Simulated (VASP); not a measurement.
Level of theory: r2SCAN meta-GGA, VASP's PBE PAW potentials (set 64) (plane waves; VASP).

A VASP calculation is set up with these files.

**KPOINTS**
```
K-points
0
gamma
 5 7 1
```

POSCAR:
```
AlN(110) slab
1
    4.3678457595     0.0000000000     0.0000000000
    0.0000000000     3.0885336533    -0.0000000000
   -0.0000000000    -0.0000000000    24.2239758515
Al N
6 6
Direct
  0.9679609437   0.0000000000   0.6535212209
  0.5067408588   0.5000000000   0.5985096404
  0.0006014523   0.0000000000   0.5320205684
  0.5006014523   0.5000000000   0.4679794316
  0.0067408588   0.0000000000   0.4014903596
  0.4679609437   0.5000000000   0.3464787791
  0.2568774369   0.0000000000   0.5972150274
  0.7682449507   0.5000000000   0.6603078146
  0.2495743576   0.0000000000   0.4682129969
  0.7495743576   0.5000000000   0.5317870031
  0.2682449507   0.0000000000   0.3396921854
  0.7568774369   0.5000000000   0.4027849726
```

INCAR:
```
! general
SYSTEM   =  AlN(110) slab
PREC     =  Normal
ENCUT    =  450   ! plane-wave cut-off (eV)
LREAL    =  F   ! projection in real space or not
LASPH    =  T

! electronic loop
EDIFF    =  1E-5   ! SCF stop (eV)
NELM     =  100   ! most electronic steps
NELMIN   =  4
ALGO     =  Normal   ! blocked Davidson
LMIXTAU  =  T

! smearing
ISMEAR   =  0   ! Gaussian
SIGMA    =  0.05

! functional
METAGGA  =  R2SCAN

! ions
IBRION   =  2   ! conjugate gradients
NSW      =  120   ! most ionic steps
ISIF     =  2   ! forces and stress, cell fixed
EDIFFG   =  -0.03   ! ionic stop

! output
LWAVE    =  T
LCHARG   =  F

! other
LDIPOL   =  T
IDIPOL   =  3
DIPOL    =  0.5 0.5 0.5
```

POTCAR, in this order: Al N (PBE.64 set). Program: vasp_std.

What VASP printed:

**OUTCAR**
```
 ion  position               nearest neighbor table
   1  0.968  0.000  0.654-   8 1.78   8 1.78   7 1.86   2 2.87   2 2.87   3 2.95   2 3.11   2 3.11
  LATTYP: Found a simple orthorhombic cell.
 ALAT       =     3.0885336533
 B/A-ratio  =     1.4142134261
 C/A-ratio  =     7.8431963419
 Subroutine PRICEL returns:
 Original cell was already a primitive cell.
 Subroutine GETGRP returns: Found  4 space group operations
The static configuration has the point symmetry C_1h.
 The point group associated with its full space group is C_2v.
The dynamic configuration has the point symmetry C_1h.
 Subroutine INISYM returns: Found  4 space group operations
 Subroutine IBZKPT returns following result:
 Found     12 irreducible k-points:

 Following reciprocal coordinates:
            Coordinates               Weight
  0.000000  0.000000  0.000000      1.000000
  0.200000  0.000000  0.000000      2.000000
  0.400000  0.000000  0.000000      2.000000
  0.000000  0.142857  0.000000      2.000000
  0.200000  0.142857  0.000000      4.000000
  0.400000  0.142857  0.000000      4.000000
  0.000000  0.285714  0.000000      2.000000
  0.200000  0.285714  0.000000      4.000000
  0.400000  0.285714  0.000000      4.000000
  0.000000  0.428571  0.000000      2.000000
  0.200000  0.428571  0.000000      4.000000
  0.400000  0.428571  0.000000      4.000000
   k-points           NKPTS =     12   k-points in BZ     NKDIM =     12   number of bands    NBANDS=     31
   number of dos      NEDOS =    301   number of ions     NIONS =     12
   total plane-waves  NPLWV =  48384
   dimension x,y,z NGX =    24 NGY =   16 NGZ =  126
   dimension x,y,z NGXF=    48 NGYF=   32 NGZF=  252
   ions per type =               6   6
   PREC   = normal    normal or accurate (medium, high low for compatibility)
   ISTART =      0    job   : 0-new  1-cont  2-samecut
   ICHARG =      2    charge: 1-file 2-atom 10-const
   ISPIN  =      1    spin polarized calculation?
   LNONCOLLINEAR =      F non collinear calculations
   LSORBIT =      F    spin-orbit coupling
   INIWAV =      1    electr: 0-lowe 1-rand  2-diag
   ENCUT  =  450.0 eV  33.07 Ry    5.75 a.u.   7.55  5.34 41.90*2*pi/ulx,y,z
   NELM   =    100;   NELMIN=  4; NELMDL= -5     # of ELM steps
   EDIFF  = 0.1E-04   stopping-criterion for ELM
   LREAL  =      F    real-space projection
   NLSPLINE    = F    spline interpolate recip. space projectors
   LMAXMIX     =    2 max onsite mixed and CHGCAR
   VOSKOWN=      0    Vosko Wilk Nusair interpolation
   EDIFFG = -.3E-01   stopping-criterion for IOM
   NSW    =    120    number of steps for IOM
   NBLOCK =      1;   KBLOCK =    120    inner block; outer block
   IBRION =      2    ionic relax: 0-MD 1-quasi-New 2-CG
   NFREE  =      1    steps in history (QN), initial steepest desc. (CG)
   ISIF   =      2    stress and relaxation
   ISYM   =      2    0-nonsym 1-usesym 2-fastsym
   TEIN   =    0.0    initial temperature
   TEBEG  =    0.0;   TEEND  =   0.0 temperature during run
   SMASS  =  -3.00    Nose mass-parameter (am)
   PSTRESS=    0.0 pullay stress
   NELECT =      48.0000    total number of electrons
   EFERMI =   0.00;   METHOD = LEGACY
   ISMEAR =     0;   SIGMA  =   0.05  broadening in eV -4-tet -1-fermi 0-gaus
   IALGO  =     38    algorithm
   LDIAG  =      T    sub-space diagonalisation (order eigenvalues)
   IMIX   =      4    mixing-type and parameters
     AMIX     =   0.40;   BMIX     =  1.00
     AMIX_MAG =   1.60;   BMIX_MAG =  1.00
     AMIN     =   0.10
   METAGGA = R2SCAN    functional components
   VOSKOWN =     0    Vosko Wilk Nusair interpolation
   LHFCALC =     F    Hartree Fock is set to
   LHFONE  =     F    Hartree Fock one center treatment
   AEXX    =    0.0000 exact exchange contribution
...
```

File OSZICAR:
```
...
DAV:   8    -0.110770565179E+03   -0.10699E-02   -0.37836E-05   624   0.601E-02    0.135E-03
DAV:   9    -0.110770146745E+03    0.41843E-03   -0.82800E-06   643   0.249E-02    0.118E-03
DAV:  10    -0.110770006637E+03    0.14011E-03   -0.19130E-06   463   0.148E-02    0.757E-04
DAV:  11    -0.110769924496E+03    0.82140E-04   -0.98015E-07   456   0.980E-03    0.268E-04
DAV:  12    -0.110769893175E+03    0.31321E-04   -0.13135E-06   470   0.114E-02    0.254E-04
DAV:  13    -0.110769938426E+03   -0.45251E-04   -0.80282E-07   463   0.805E-03    0.319E-04
DAV:  14    -0.110769927554E+03    0.10872E-04   -0.32265E-07   470   0.511E-03    0.263E-04
DAV:  15    -0.110769928774E+03   -0.12203E-05   -0.29137E-07   463   0.545E-03
   8 F= -.11076993E+03 E0= -.11076993E+03  d E =-.309627E-02
       N       E                     dE             d eps       ncg     rms          rms(c)
DAV:   1    -0.110771185402E+03   -0.12578E-02   -0.56961E-01   744   0.471E+00    0.132E-01
DAV:   2    -0.110772308992E+03   -0.11236E-02   -0.11912E-02   819   0.611E-01    0.831E-02
DAV:   3    -0.110772129840E+03    0.17915E-03   -0.67158E-04   751   0.225E-01    0.557E-02
DAV:   4    -0.110773788467E+03   -0.16586E-02   -0.61741E-04   758   0.196E-01    0.168E-02
DAV:   5    -0.110772560485E+03    0.12280E-02   -0.69474E-04   758   0.228E-01    0.135E-02
DAV:   6    -0.110773193339E+03   -0.63285E-03   -0.10766E-04   877   0.955E-02    0.110E-02
DAV:   7    -0.110772936584E+03    0.25676E-03   -0.21477E-05   640   0.407E-02    0.565E-03
DAV:   8    -0.110772067394E+03    0.86919E-03   -0.29090E-05   650   0.560E-02    0.238E-03
DAV:   9    -0.110773568005E+03   -0.15006E-02   -0.65008E-05   705   0.794E-02    0.145E-03
DAV:  10    -0.110772287259E+03    0.12807E-02   -0.54282E-05   676   0.705E-02    0.960E-04
DAV:  11    -0.110772014897E+03    0.27236E-03   -0.40822E-06   498   0.207E-02    0.782E-04
DAV:  12    -0.110772161780E+03   -0.14688E-03   -0.20660E-06   484   0.129E-02    0.488E-04
DAV:  13    -0.110772052688E+03    0.10909E-03   -0.22314E-06   477   0.137E-02    0.387E-04
DAV:  14    -0.110772195283E+03   -0.14260E-03   -0.27006E-06   470   0.146E-02    0.223E-04
DAV:  15    -0.110772211633E+03   -0.16350E-04   -0.21879E-06   498   0.132E-02    0.251E-04
DAV:  16    -0.110772074911E+03    0.13672E-03   -0.92299E-07   477   0.920E-03    0.174E-04
DAV:  17    -0.110772059739E+03    0.15172E-04   -0.30215E-07   470   0.527E-03    0.110E-04
DAV:  18    -0.110772081568E+03   -0.21829E-04   -0.22286E-07   484   0.462E-03    0.968E-05
DAV:  19    -0.110772069827E+03    0.11741E-04   -0.16587E-07   470   0.411E-03    0.855E-05
DAV:  20    -0.110772055559E+03    0.14268E-04   -0.13505E-07   484   0.361E-03    0.629E-05
DAV:  21    -0.110772044803E+03    0.10756E-04   -0.15999E-07   470   0.397E-03    0.415E-05
DAV:  22    -0.110772056834E+03   -0.12031E-04   -0.92731E-08   456   0.299E-03    0.325E-05
DAV:  23    -0.110772060538E+03   -0.37045E-05   -0.11011E-07   435   0.331E-03
   9 F= -.11077206E+03 E0= -.11077206E+03  d E =-.213176E-02
       N       E                     dE             d eps       ncg     rms          rms(c)
DAV:   1    -0.110772160123E+03   -0.10329E-03   -0.66883E-02   744   0.161E+00    0.455E-02
DAV:   2    -0.110772301237E+03   -0.14111E-03   -0.14651E-03   790   0.219E-01    0.283E-02
DAV:   3    -0.110772542955E+03   -0.24172E-03   -0.10101E-04   758   0.898E-02    0.191E-02
DAV:   4    -0.110772391267E+03    0.15169E-03   -0.93104E-05   751   0.812E-02    0.549E-03
DAV:   5    -0.110773056001E+03   -0.66473E-03   -0.12772E-04   765   0.104E-01    0.459E-03
DAV:   6    -0.110772923024E+03    0.13298E-03   -0.27260E-05   648   0.505E-02    0.372E-03
DAV:   7    -0.110773394854E+03   -0.47183E-03   -0.10650E-05   566   0.323E-02    0.198E-03
DAV:   8    -0.110772210085E+03    0.11848E-02   -0.45940E-05   631   0.671E-02    0.127E-03
DAV:   9    -0.110772523701E+03   -0.31362E-03   -0.81002E-06   572   0.273E-02    0.798E-04
DAV:  10    -0.110772460743E+03    0.62957E-04   -0.11036E-06   498   0.901E-03    0.563E-04
DAV:  11    -0.110772681496E+03   -0.22075E-03   -0.18611E-06   491   0.131E-02    0.320E-04
DAV:  12    -0.110772362634E+03    0.31886E-03   -0.38697E-06   463   0.194E-02    0.354E-04
DAV:  13    -0.110772360542E+03    0.20927E-05   -0.61301E-07   456   0.758E-03
  10 F= -.11077236E+03 E0= -.11077236E+03  d E =-.243177E-02
       N       E                     dE             d eps       ncg     rms          rms(c)
DAV:   1    -0.110772692204E+03   -0.32957E-03   -0.42408E-01   744   0.391E+00    0.107E-01
DAV:   2    -0.110773410967E+03   -0.71876E-03   -0.83282E-03   856   0.489E-01    0.665E-02
DAV:   3    -0.110772889583E+03    0.52138E-03   -0.71004E-04   807   0.219E-01    0.448E-02
DAV:   4    -0.110775323834E+03   -0.24343E-02   -0.52702E-04   835   0.199E-01    0.142E-02
DAV:   5    -0.110773302160E+03    0.20217E-02   -0.52078E-04   793   0.193E-01    0.872E-03
DAV:   6    -0.110774130373E+03   -0.82821E-03   -0.61644E-05   832   0.678E-02    0.760E-03
DAV:   7    -0.110773785785E+03    0.34459E-03   -0.25003E-05   627   0.408E-02    0.371E-03
DAV:   8    -0.110774114317E+03   -0.32853E-03   -0.30060E-05   657   0.440E-02    0.211E-03
DAV:   9    -0.110774271523E+03   -0.15721E-03   -0.72838E-06   470   0.257E-02    0.126E-03
DAV:  10    -0.110774050060E+03    0.22146E-03   -0.13072E-05   596   0.345E-02    0.682E-04
DAV:  11    -0.110774454252E+03   -0.40419E-03   -0.81372E-06   566   0.267E-02    0.779E-04
DAV:  12    -0.110773807573E+03    0.64668E-03   -0.90396E-06   566   0.287E-02    0.492E-04
DAV:  13    -0.110774365154E+03   -0.55758E-03   -0.71149E-06   542   0.251E-02    0.323E-04
DAV:  14    -0.110774237525E+03    0.12763E-03   -0.11507E-06   470   0.100E-02    0.245E-04
DAV:  15    -0.110774184791E+03    0.52734E-04   -0.11824E-06   456   0.103E-02    0.201E-04
DAV:  16    -0.110774199210E+03   -0.14419E-04   -0.46429E-07   498   0.653E-03    0.149E-04
DAV:  17    -0.110774181084E+03    0.18126E-04   -0.45971E-07   463   0.690E-03    0.123E-04
DAV:  18    -0.110774184655E+03   -0.35709E-05   -0.53271E-07   456   0.739E-03
  11 F= -.11077418E+03 E0= -.11077418E+03  d E =-.182411E-02
       N       E                     dE             d eps       ncg     rms          rms(c)
DAV:   1    -0.110774171533E+03    0.95508E-05   -0.86803E-05   727   0.563E-02    0.154E-03
DAV:   2    -0.110774290579E+03   -0.11905E-03   -0.62129E-06   456   0.234E-02    0.879E-04
DAV:   3    -0.110774115323E+03    0.17526E-03   -0.50198E-06   456   0.214E-02    0.596E-04
DAV:   4    -0.110774414544E+03   -0.29922E-03   -0.58073E-06   464   0.240E-02    0.425E-04
DAV:   5    -0.110774136301E+03    0.27824E-03   -0.39651E-06   456   0.196E-02    0.171E-04
DAV:   6    -0.110774174661E+03   -0.38360E-04   -0.53332E-07   456   0.697E-03    0.106E-04
DAV:   7    -0.110774179889E+03   -0.52285E-05   -0.13446E-07   435   0.364E-03
  12 F= -.11077418E+03 E0= -.11077418E+03  d E =-.181935E-02
       N       E                     dE             d eps       ncg     rms          rms(c)
DAV:   1    -0.110774129731E+03    0.44930E-04   -0.18708E-01   744   0.252E+00    0.725E-02
DAV:   2    -0.110774223588E+03   -0.93857E-04   -0.37687E-03   843   0.324E-01    0.420E-02
DAV:   3    -0.110773524076E+03    0.69951E-03   -0.34216E-04   765   0.151E-01    0.304E-02
DAV:   4    -0.110774854140E+03   -0.13301E-02   -0.24226E-04   758   0.131E-01    0.921E-03
DAV:   5    -0.110774326674E+03    0.52747E-03   -0.19844E-04   751   0.117E-01    0.687E-03
DAV:   6    -0.110773255742E+03    0.10709E-02   -0.48745E-05   684   0.677E-02    0.516E-03
DAV:   7    -0.110773983599E+03   -0.72786E-03   -0.44406E-05   648   0.666E-02    0.215E-03
DAV:   8    -0.110773442949E+03    0.54065E-03   -0.26900E-05   608   0.525E-02    0.165E-03
DAV:   9    -0.110774371063E+03   -0.92811E-03   -0.28470E-05   600   0.537E-02    0.104E-03
DAV:  10    -0.110774375936E+03   -0.48725E-05   -0.94951E-06   552   0.282E-02
  13 F= -.11077438E+03 E0= -.11077438E+03  d E =-.196047E-03
```

OUTCAR:
```
------------------------ aborting loop because EDIFF is reached ----------------------------------------
  FORCE on cell =-STRESS in cart. coord.  units (eV):
  Direction    XX          YY          ZZ          XY          YZ          ZX
  --------------------------------------------------------------------------------------
  Total       -0.9364907      2.2485074     -1.0228632      0.0000000      0.0000000      0.0000000
  in kB       -4.5914411     11.0240165     -5.0149091      0.0000000      0.0000000      0.0000000
  external PRESSURE =       0.4725554 kB  Pullay stress =       0.0000000 kB
  volume of cell :      326.79
      direct lattice vectors                 reciprocal lattice vectors
     4.367845759  0.000000000  0.000000000     0.228945813  0.000000000  0.000000000
     0.000000000  3.088533653  0.000000000     0.000000000  0.323778243  0.000000000
     0.000000000  0.000000000 24.223975852     0.000000000  0.000000000  0.041281415
 POSITION                                       TOTAL-FORCE (eV/Angst)
 -----------------------------------------------------------------------------------
      4.20601      0.00000     15.77815         0.001501      0.000000     -0.014969
      2.20350      1.54427     14.47699        -0.008544      0.000000      0.013881
      0.02387      0.00000     12.86841        -0.024483      0.000000     -0.013321
      2.20779      1.54427     11.35557        -0.024483      0.000000      0.013321
      0.01958      0.00000      9.74699        -0.008544      0.000000     -0.013881
      2.02209      1.54427      8.44582         0.001501      0.000000      0.014969
      1.12773      0.00000     14.43651         0.007400      0.000000     -0.000171
      3.33835      1.54427     15.95450         0.019417      0.000000      0.002759
      1.11211      0.00000     11.33411         0.004708      0.000000      0.010409
      3.29603      1.54427     12.88987         0.004708      0.000000     -0.010409
      1.15443      0.00000      8.26947         0.019417      0.000000     -0.002759
      3.31165      1.54427      9.78746         0.007400      0.000000      0.000171
 -----------------------------------------------------------------------------------
    total drift:                                0.008876     -0.000000      0.000009
  FREE ENERGIE OF THE ION-ELECTRON SYSTEM (eV)
  ---------------------------------------------------
  free  energy   TOTEN  =      -110.7743759359 eV

  energy  without entropy=     -110.7743759359  energy(sigma->0) =     -110.77437594

 reached required accuracy - stopping structural energy minimisation
```
(Selected blocks of OUTCAR.)

File CONTCAR:
```
AlN(110) slab
   1.00000000000000
     4.3678457594999998    0.0000000000000000    0.0000000000000000
     0.0000000000000000    3.0885336532999998    0.0000000000000000
     0.0000000000000000    0.0000000000000000   24.2239758515000005
  Al              N
     6     6
Direct
     0.9629481113397540    0.0000000000000000    0.6513444556940412
     0.5044829357104559    0.5000000000000000    0.5976305878521380
     0.0054647901684690    0.0000000000000000    0.5312259776266519
     0.5054647901684690    0.5000000000000000    0.4687740223733480
     0.0044829357104557    0.0000000000000000    0.4023694121478621
     0.4629481113397542    0.5000000000000000    0.3486555443059589
     0.2581889026551109    0.0000000000000000    0.5959596453764900
     0.7643023250902435    0.5000000000000000    0.6586243971890742
     0.2546129350359669    0.0000000000000000    0.4678879989172163
     0.7546129350359669    0.5000000000000000    0.5321120010827836
     0.2643023250902435    0.0000000000000000    0.3413756028109259
     0.7581889026551106    0.5000000000000000    0.4040403546235102
```

At this cut-off the stress carries a Pulay error, which pulls relaxed volumes low.

The cell is a thin slab with vacuum, built from AlN (zinc blende, a metastable form; wurtzite is the usual one): (110) face.
